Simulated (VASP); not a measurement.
## PbC (Pm-3m): band edges, masses and strain

Aim: the gap of PbC, the masses at its band edges and their response to strain. The cell is generated by rule, not measured, and may not be a known phase.

Calculated with VASP 6.6.1; PBE; plane waves and PAW (Pb_d, C), in the first sound run; inputs show where later runs differ.

The structure was built from a prototype and need not be the compound's stable phase.

## Step 1: Starting point

The structure is cubic, space group Pm-3m (No. 221). Conventional cell: a = 3.383 Å, b = 3.383 Å, c = 3.383 Å, α = 90.00°, β = 90.00°, γ = 90.00°. Pb has 8 C at 2.93 Å nearest. Nearest to C lie 8 Pb at 2.93 Å. Farther neighbours are not listed.

## Step 2: Relaxation of the atoms

The cell is kept as given; the atoms are relaxed first, so that no residual force shifts the band edges.

File INCAR:

```
SYSTEM = PbC
PREC = Accurate
ENCUT = 520
EDIFF = 1E-06
NELM = 100
ISMEAR = 0
SIGMA = 0.02
LREAL = .FALSE.
ALGO = Normal
GGA = PE
NBANDS = 15
LORBIT = 11
LWAVE = .FALSE.
LCHARG = .FALSE.
KPAR = 4
IBRION = 2
NSW = 40
ISIF = 2
EDIFFG = -0.005
```

File POSCAR:

```
PbC
1.0
    3.3827000000      0.0000000000      0.0000000000
    0.0000000000      3.3827000000      0.0000000000
    0.0000000000      0.0000000000      3.3827000000
Pb C
1 1
Direct
    0.0000000000      0.0000000000      0.0000000000
    0.5000000000      0.5000000000      0.5000000000
```

File KPOINTS:

```
Automatic mesh
0
Gamma
8 8 8
0 0 0
```

Potentials, in the order of the species: Pb_d and C (PBE family, release 64).

Launch:

```sh
$ mpirun -np 4 vasp_std
```

The program printed:

```text
[banner, memory and clock lines left out]
running    4 mpi-ranks, on    1 nodes
 distrk:  each k-point on    1 cores,    4 groups
 distr:  one band on    1 cores,    1 groups

 POSCAR found type information on POSCAR PbC
 POSCAR found :  2 types and       2 ions
 LDA part: xc-table for (Slater+PW92), standard interpolation
 POSCAR, INCAR and KPOINTS ok, starting setup
 FFT: planning ... GRIDC
 FFT: planning ... GRID_SOFT
 FFT: planning ... GRID
 WAVECAR not read
 entering main loop
       N       E                     dE             d eps       ncg     rms          rms(c)
DAV:   1     0.131011349699E+03    0.13101E+03   -0.91123E+03  1050   0.133E+03
DAV:   2    -0.416219659552E+00   -0.13143E+03   -0.12703E+03  1148   0.330E+02
DAV:   3    -0.834888044510E+01   -0.79327E+01   -0.77859E+01  1309   0.835E+01
DAV:   4    -0.854587397987E+01   -0.19699E+00   -0.19686E+00  1240   0.141E+01
DAV:   5    -0.855311436515E+01   -0.72404E-02   -0.72400E-02  1507   0.268E+00    0.286E+00
DAV:   6    -0.815012155531E+01    0.40299E+00   -0.19523E+00  1553   0.102E+01    0.104E+00
DAV:   7    -0.813870620854E+01    0.11415E-01   -0.11260E-01  1155   0.230E+00    0.591E-01
DAV:   8    -0.813740986684E+01    0.12963E-02   -0.37183E-02  1190   0.142E+00    0.348E-01
DAV:   9    -0.813495279531E+01    0.24571E-02   -0.69851E-03  1271   0.518E-01    0.637E-02
DAV:  10    -0.813502677829E+01   -0.73983E-04   -0.63595E-04  1283   0.144E-01    0.150E-02
DAV:  11    -0.813501957303E+01    0.72053E-05   -0.38567E-05  1480   0.380E-02    0.350E-03
DAV:  12    -0.813501928541E+01    0.28762E-06   -0.31009E-06  1215   0.146E-02
   1 F= -.81350193E+01 E0= -.81346647E+01  d E =-.813502E+01
 curvature:   0.00 expect dE= 0.000E+00 dE for cont linesearch  0.000E+00
 trial: gam= 0.00000 g(F)=  0.000E+00 g(S)=  0.000E+00 ort = 0.000E+00 (trialstep = 0.100E+01)
 search vector abs. value=  0.100E-09
 reached required accuracy - stopping structural energy minimisation
```

The job ended after 3.8 s (4 MPI ranks of Intel Xeon 6975P-C (Granite Rapids), shared host; peak memory 0.61 GiB).

Lines that name or quote the potential files are left out of all logs, and their timing lines are given in words.

Parts of OUTCAR (step 2):

```text
ion  position               nearest neighbor table
   1  0.000  0.000  0.000-   2 2.93   2 2.93   2 2.93   2 2.93   2 2.93   2 2.93   2 2.93   2 2.93

  LATTYP: Found a simple cubic cell.
 ALAT       =     3.3827000000

 Subroutine GETGRP returns: Found 48 space group operations
 (whereof 48 operations were pure point group operations)

The static configuration has the point symmetry O_h .

 Found     35 irreducible k-points:

   k-points           NKPTS =     35   k-points in BZ     NKDIM =     35   number of bands    NBANDS=     15

   dimension x,y,z NGX =    28 NGY =   28 NGZ =   28
   dimension x,y,z NGXF=    56 NGYF=   56 NGZF=   56

   ENCUT  =  520.0 eV  38.22 Ry    6.18 a.u.   6.29  6.29  6.29*2*pi/ulx,y,z

   NELECT =      18.0000    total number of electrons

 k-points in reciprocal lattice and weights: Automatic mesh
   0.00000000  0.00000000  0.00000000       0.002
   0.12500000  0.00000000  0.00000000       0.012
   0.25000000  0.00000000  0.00000000       0.012
   0.37500000  0.00000000  0.00000000       0.012
   0.50000000  0.00000000  0.00000000       0.006
   0.12500000  0.12500000  0.00000000       0.023
   0.25000000  0.12500000  0.00000000       0.047
   0.37500000  0.12500000  0.00000000       0.047
   0.50000000  0.12500000  0.00000000       0.023
[...]
0.50000000  0.50000000  0.37500000       0.012
   0.50000000  0.50000000  0.50000000       0.002

 average (electrostatic) potential at core
       1 -90.8165       2 -49.4171

 E-fermi :   6.3067

 k-point     1 :       0.0000    0.0000    0.0000
  band No.  band energies     occupation
    ...
      6      -6.2289      2.00000
      7       1.5693      2.00000
      8       5.7639      2.00000
      9       5.7639      2.00000
     10       5.7639      2.00000
     11      13.9902      0.00000
     12      13.9902      0.00000
     13      14.3085      0.00000
     14      14.3085      0.00000
     15      14.3085      0.00000

 k-point     2 :       0.1250    0.0000    0.0000
  band No.  band energies     occupation
    ...
      6      -6.0314      2.00000
      7       1.1168      2.00000
      8       5.7980      2.00000
      9       5.9181      2.00000
     10       5.9181      2.00000
     11      12.5722      0.00000
     12      14.0527      0.00000
     13      14.0527      0.00000
     14      14.1165      0.00000
     15      15.7796      0.00000

 k-point     3 :       0.2500    0.0000    0.0000
  band No.  band energies     occupation
    ...
      4     -10.1890      2.00000
      5     -10.1255      2.00000
      6      -5.4400      2.00000
      7      -0.0639      2.00000
      8       6.0518      2.00000
      9       6.3299      0.10008
     10       6.3299      0.10008
     11      10.7957      0.00000
     12      13.3605      0.00000
     13      13.3605      0.00000
    ...

  Total       -1.1572815     -1.1572815     -1.1572815      0.0000000      0.0000000     -0.0000000
  in kB      -47.9026068    -47.9026068    -47.9026068      0.0000000      0.0000000     -0.0000000
  external PRESSURE =     -47.9026068 kB  Pullay stress =       0.0000000 kB

  energy-cutoff  :      520.00
  volume of cell :       38.71
      direct lattice vectors                 reciprocal lattice vectors
     3.382700000  0.000000000  0.000000000     0.295621841  0.000000000  0.000000000
     0.000000000  3.382700000  0.000000000     0.000000000  0.295621841  0.000000000
     0.000000000  0.000000000  3.382700000     0.000000000  0.000000000  0.295621841

 POSITION                                       TOTAL-FORCE (eV/Angst)
 -----------------------------------------------------------------------------------
      0.00000      0.00000      0.00000         0.000000      0.000000      0.000000
      1.69135      1.69135      1.69135         0.000000      0.000000      0.000000
 -----------------------------------------------------------------------------------
    total drift:                               -0.000000      0.000000     -0.000000

  FREE ENERGIE OF THE ION-ELECTRON SYSTEM (eV)
  ---------------------------------------------------
  free  energy   TOTEN  =        -8.1350192854 eV

  energy  without entropy=       -8.1343101786  energy(sigma->0) =       -8.13466473

 reached required accuracy - stopping structural energy minimisation

 total charge
# of ion       s       p       d       tot
------------------------------------------
    1        1.425   0.603   9.841  11.869
    2        1.006   1.061   0.000   2.067
--------------------------------------------------
tot          2.431   1.664   9.841  13.936

[... 3 further parts left out ...]
```

CONTCAR:

```
PbC
   1.00000000000000
     3.3826999999999998    0.0000000000000000    0.0000000000000000
     0.0000000000000000    3.3826999999999998    0.0000000000000000
     0.0000000000000000    0.0000000000000000    3.3826999999999998
  Pb              C
     1     1
Direct
     0.0000000000000000    0.0000000000000000    0.0000000000000000
     0.5000000000000000    0.5000000000000000    0.5000000000000000
```

The k-mesh is coarse for a metal. The run keeps the 48 symmetry operations of its start, so it cannot find a distortion of lower symmetry.

The forces vanish from the start, and no atom moves.

This step gave:

```
SCF cycles              : 12
electrons               : 18
bands                   : 15
irreducible k-points    : 35
symmetry operations     : 48
free energy (TOTEN)     : -8.135 eV
energy at zero smearing : -8.135 eV
Fermi energy            : 6.307 eV
pressure                : -4.790 GPa
metallic                : yes
```

## Step 3: Bands on a dense mesh

A dense even mesh and a path are solved together, since either alone can miss a band edge.

INCAR, as its differences from that of step 2:

```diff
@@ -10,3 +10,3 @@
 GGA = PE
-NBANDS = 15
+NBANDS = 21
 LORBIT = 11
@@ -15,5 +15,2 @@
 KPAR = 4
-IBRION = 2
-NSW = 40
 ISIF = 2
-EDIFFG = -0.005
```

POSCAR is that of step 2.

File KPOINTS:

```
Automatic mesh
0
Gamma
12 12 12
0 0 0
```

File KPOINTS_OPT:

```
Line mode
24
Line-mode
Reciprocal
  0.00000000   0.00000000   0.00000000 GAMMA
  0.00000000   0.50000000   0.00000000 X

  0.00000000   0.50000000   0.00000000 X
  0.50000000   0.50000000   0.00000000 M

  0.50000000   0.50000000   0.00000000 M
  0.00000000   0.00000000   0.00000000 GAMMA

  0.00000000   0.00000000   0.00000000 GAMMA
  0.50000000   0.50000000   0.50000000 R

  0.50000000   0.50000000   0.50000000 R
  0.00000000   0.50000000   0.00000000 X

  0.50000000   0.50000000   0.00000000 M
  0.50000000   0.50000000   0.50000000 R
```

Launch:

```sh
$ mpirun -np 4 vasp_std
```

The program printed:

```text
[... set-up lines as in an earlier step ...]
 entering main loop
       N       E                     dE             d eps       ncg     rms          rms(c)
DAV:   1     0.151665194721E+03    0.15167E+03   -0.83436E+03  3593   0.963E+02
DAV:   2     0.275955555378E+01   -0.14891E+03   -0.13800E+03  3747   0.288E+02
DAV:   3    -0.827290870521E+01   -0.11032E+02   -0.10791E+02  4222   0.761E+01
DAV:   4    -0.856176075884E+01   -0.28885E+00   -0.28844E+00  4279   0.120E+01
DAV:   5    -0.857064562743E+01   -0.88849E-02   -0.88840E-02  4758   0.218E+00    0.274E+00
DAV:   6    -0.816014629768E+01    0.41050E+00   -0.12036E+00  5623   0.697E+00    0.913E-01
DAV:   7    -0.815523274360E+01    0.49136E-02   -0.62669E-02  4144   0.126E+00    0.582E-01
DAV:   8    -0.815149598731E+01    0.37368E-02   -0.18818E-02  4153   0.788E-01    0.259E-01
DAV:   9    -0.815050667430E+01    0.98931E-03   -0.22121E-03  4292   0.187E-01    0.681E-02
DAV:  10    -0.815053889945E+01   -0.32225E-04   -0.14808E-04  4375   0.767E-02    0.251E-02
DAV:  11    -0.815053379671E+01    0.51027E-05   -0.30738E-05  4865   0.250E-02    0.361E-03
DAV:  12    -0.815053332281E+01    0.47390E-06   -0.41081E-06  4123   0.938E-03
   1 F= -.81505333E+01 E0= -.81503783E+01  d E =-.310118E-03
 Start KPOINTS_OPT (optional k-point list driver)
k-point batch [1-84\144]
       N       E                     dE             ncg
DAV:   1     0.592909019589E+04   -0.26461E+05     3590
DAV:   2    -0.677034752738E+04   -0.12699E+05     3759
DAV:   3    -0.770329548478E+04   -0.93295E+03     4140
DAV:   4    -0.772772774313E+04   -0.24432E+02     4355
DAV:   5    -0.772847172014E+04   -0.74398E+00     4753
DAV:   6    -0.772849515392E+04   -0.23434E-01     4740
DAV:   7    -0.772849579916E+04   -0.64523E-03     4940
DAV:   8    -0.772849580609E+04   -0.69280E-05     3745
DAV:   9    -0.772849580645E+04   -0.36471E-06     2871
k-point batch [85-144\144]
       N       E                     dE             ncg
DAV:   1     0.838567176886E+04   -0.39436E+05     2618
DAV:   2    -0.230772860626E+03   -0.86164E+04     2648
DAV:   3    -0.861324183354E+03   -0.63055E+03     3175
DAV:   4    -0.877619207768E+03   -0.16295E+02     3098
DAV:   5    -0.878103232494E+03   -0.48402E+00     3409
DAV:   6    -0.878117982935E+03   -0.14750E-01     3429
DAV:   7    -0.878118354336E+03   -0.37140E-03     3484
DAV:   8    -0.878118360824E+03   -0.64882E-05     2717
DAV:   9    -0.878118361004E+03   -0.17987E-06     2008
```

It took 18 s on 4 MPI ranks; peak memory 0.88 GiB.

From OUTCAR (step 3):

```text
The static configuration has the point symmetry O_h .

 Found     84 irreducible k-points:

   k-points           NKPTS =     84   k-points in BZ     NKDIM =     84   number of bands    NBANDS=     21

   NELECT =      18.0000    total number of electrons

 E-fermi :   6.3216

 k-point     1 :       0.0000    0.0000    0.0000
  band No.  band energies     occupation
    ...
      6      -6.2257      2.00000
      7       1.5803      2.00000
      8       5.7884      2.00000
      9       5.7884      2.00000
     10       5.7884      2.00000
     11      13.9862      0.00000
     12      13.9862      0.00000
     13      14.3062      0.00000
     14      14.3062      0.00000
     15      14.3062      0.00000
    ...

 k-point     2 :       0.0833    0.0000    0.0000
  band No.  band energies     occupation
    ...
      6      -6.1378      2.00000
      7       1.3753      2.00000
      8       5.7969      2.00000
      9       5.8583      2.00000
     10       5.8583      2.00000
     11      13.1205      0.00000
     12      14.0426      0.00000
     13      14.1909      0.00000
     14      14.1909      0.00000
     15      15.1903      0.00000
    ...

  Total       -1.4639325     -1.4639325     -1.4639325      0.0000000      0.0000000     -0.0000000
  in kB      -60.5956139    -60.5956139    -60.5956139      0.0000000      0.0000000     -0.0000000
  external PRESSURE =     -60.5956139 kB  Pullay stress =       0.0000000 kB

 POSITION                                       TOTAL-FORCE (eV/Angst)
 -----------------------------------------------------------------------------------
      0.00000      0.00000      0.00000         0.000000      0.000000      0.000000
      1.69135      1.69135      1.69135         0.000000      0.000000      0.000000
 -----------------------------------------------------------------------------------
    total drift:                               -0.000000      0.000000      0.000000

  FREE ENERGIE OF THE ION-ELECTRON SYSTEM (eV)
  ---------------------------------------------------
  free  energy   TOTEN  =        -8.1505333228 eV

  energy  without entropy=       -8.1502232049  energy(sigma->0) =       -8.15037826

 total charge
# of ion       s       p       d       tot
------------------------------------------
    1        1.407   0.605   9.843  11.855
    2        1.004   1.065   0.000   2.069
--------------------------------------------------
tot          2.410   1.670   9.843  13.924

[... 6 parts as in an earlier step ...]

[... 6 further parts left out ...]
```

This step gave:

| Quantity | Value |
| --- | --- |
| bands | 21 |
| irreducible k-points | 84 |
| free energy (TOTEN) | -8.151 eV |
| energy at zero smearing | -8.150 eV |
| Fermi energy | 6.322 eV |
| pressure | -6.060 GPa |

The electronic bands at the labelled points (eV, zero at the Fermi level; # counts the bands kept):

```
          point      #1     #2     #3     #4     #5    #6    #7    #8
              Γ  -12.55  -4.74  -0.53  -0.53  -0.53  7.66  7.66  7.98
0.48 of the way  -11.82  -6.26  -0.29  -0.01  -0.01  4.64  7.10  7.10
              X   -9.76  -9.12   0.78   0.78   1.23  1.53  5.85  5.85
0.52 of the way   -9.11  -8.27  -2.36  -1.23   0.85  3.72  5.14  6.86
              M   -8.30  -6.75  -4.06  -4.06   0.91  4.97  4.97  8.18
0.48 of the way  -10.84  -6.66  -2.65   0.47   0.92  3.20  5.64  6.98
              Γ  -12.55  -4.74  -0.53  -0.53  -0.53  7.66  7.66  7.98
0.48 of the way  -10.42  -6.53  -1.71  -1.71   0.74  4.39  4.39  5.26
              R   -7.96  -4.81  -1.19  -1.19  -1.19  0.00  0.00  0.00
0.48 of the way   -8.64  -7.43  -2.37  -1.23  -0.45  1.95  3.57  5.83
              X   -9.76  -9.12   0.78   0.78   1.23  1.53  5.85  5.85
      jump to M   -8.30  -6.75  -4.06  -4.06   0.91  4.97  4.97  8.18
0.48 of the way   -8.15  -6.10  -3.23  -3.23  -0.18  2.99  2.99  3.60
              R   -7.96  -4.81  -1.19  -1.19  -1.19  0.00  0.00  0.00
```

Of the projections kept (Pb, C), the largest for each band there; the rest of the weight can lie on other orbitals:

```
point       #1       #2       #3       #4       #5       #6       #7       #8
    Γ  Pb 0.64  Pb 0.51   C 0.77   C 0.77   C 0.77  Pb 1.00  Pb 1.00  Pb 0.69
    X   C 0.87  Pb 0.95   C 0.96   C 0.96  Pb 0.66   C 0.68  Pb 1.00  Pb 1.00
    M   C 0.93  Pb 1.00  Pb 0.55  Pb 0.55   C 1.00   C 0.56   C 0.56  Pb 1.00
    Γ  Pb 0.64  Pb 0.51   C 0.77   C 0.77   C 0.77  Pb 1.00  Pb 1.00  Pb 0.69
    R   C 1.00  Pb 1.00   C 0.88   C 0.88   C 0.88  Pb 1.00  Pb 1.00  Pb 1.00
    X   C 0.87  Pb 0.95   C 0.96   C 0.96  Pb 0.66   C 0.68  Pb 1.00  Pb 1.00
```

The electronic bands as a text plot (rows in eV, shown from -8.0 to 8.0 only):

```
    7.7 |***         **  **    *****                      *
    7.0 |*  *       *      **** ** **                ***
    6.3 | *  **   **          **     *              *   *  *
    5.7 |  *   ****        *** *     **  *              **
    5.0 |          ********           *** *        *      *
    4.3 |   *        *   **   *         *              *   **
    3.7 |    *     **      *             * *      *****     *
    3.0 |     *             **              *        * *     *
    2.3 |      *  *                       *      ** *
    1.7 |       **                    **   * *   * *    **    *
    1.0 |      ************* **      *  *   *   * *     ***    *
    0.3 |    **  *          ****    *        *****    ***  **   *
   -0.3 |*****     *       *   *****     *         ***       *
   -1.0 |         *            **   **    *   ***** *  *      ***
   -1.7 |          **     *   *       ********* **** **        **
   -2.3 |           **       *                   ****         *
   -3.0 |            *   * **                                *
   -3.7 |             * ***                               ***
   -4.3 |              **
   -5.0 |**                     *****        ****              **
   -5.7 |  *                  **     *      *    *           **
   -6.3 |   *                *        ******      *        **
   -7.0 |    *        *******                      *      *
   -7.7 |     *      *                        ***   *           *
         Γ      X      M          Γ            R        X|M     R
```

At -6.1 GPa the cell is away from the equilibrium volume of this level: left free, it would shrink.

[end of part 1 of 3]

[Lines on the potential files, build, host, timing and source positions are cut from VASP's logs without a mark.]

[Logs are printed without paths, hosts, clocks, repeated set-up lines and the standing remarks that a program may print on its own settings, such as how far it seeks lower states.]

[Hosts, paths, dates, database ids (printed as entryN), source tags and the programs' standing remarks are cut or masked in the printed files.]

[In band tables of VASP the shares of atoms and orbitals are scaled to a sum of 1 inside the atoms' spheres.]
